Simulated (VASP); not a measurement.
OSZICAR of a VASP run on ZrO2 (fluorite):

### OSZICAR
```
       N       E                     dE             d eps       ncg     rms          rms(c)
DAV:   1     0.203229359838E+03    0.20323E+03   -0.14419E+04   640   0.152E+03
DAV:   2    -0.224257795542E+02   -0.22566E+03   -0.22312E+03   840   0.388E+02
DAV:   3    -0.306044730908E+02   -0.81787E+01   -0.81721E+01   968   0.776E+01
DAV:   4    -0.308380519914E+02   -0.23358E+00   -0.23355E+00   888   0.905E+00
DAV:   5    -0.308422853904E+02   -0.42334E-02   -0.42334E-02   840   0.107E+00    0.225E+01
DAV:   6    -0.226141085429E+02    0.82282E+01   -0.51043E+01   760   0.528E+01    0.827E+00
DAV:   7    -0.225134610919E+02    0.10065E+00   -0.20794E+00   784   0.118E+01    0.528E+00
DAV:   8    -0.224617531045E+02    0.51708E-01   -0.27423E-01   848   0.502E+00    0.641E-01
DAV:   9    -0.224625898957E+02   -0.83679E-03   -0.15704E-02   896   0.107E+00    0.410E-01
DAV:  10    -0.224632091256E+02   -0.61923E-03   -0.38677E-03   872   0.710E-01    0.140E-01
DAV:  11    -0.224631774484E+02    0.31677E-04   -0.59027E-04   744   0.222E-01    0.492E-02
DAV:  12    -0.224631710815E+02    0.63668E-05   -0.12028E-04   784   0.823E-02    0.205E-02
DAV:  13    -0.224631691964E+02    0.18851E-05   -0.11813E-05   760   0.277E-02    0.135E-03
DAV:  14    -0.224631693685E+02   -0.17207E-06   -0.46925E-07   408   0.675E-03
   1 F= -.22463169E+02 E0= -.22463169E+02  d E =-.224632E+02
```

### Question
Which electronic solver shows in the log?

### Answer
It is blocked Davidson (ALGO = Normal, or the opening steps of other solvers). The INCAR had ALGO = Normal.

### Question
Can the final energy be trusted as converged?

### Answer
The calculation finished and met its thresholds. It stopped with EDIFF = 1E-6, NELM = 100, NSW = 60 and EDIFFG = -0.02 after 1 ionic step (vdW-DF2, plane waves, VASP's PBE PAW potentials (set 64)).

The compound is ZrO2 in the fluorite structure, the high-temperature cubic form, which is unstable at 0 K; the monoclinic form is the stable one. It was relaxed first, which changed the volume by +7 %. The start is the result of an earlier pass.
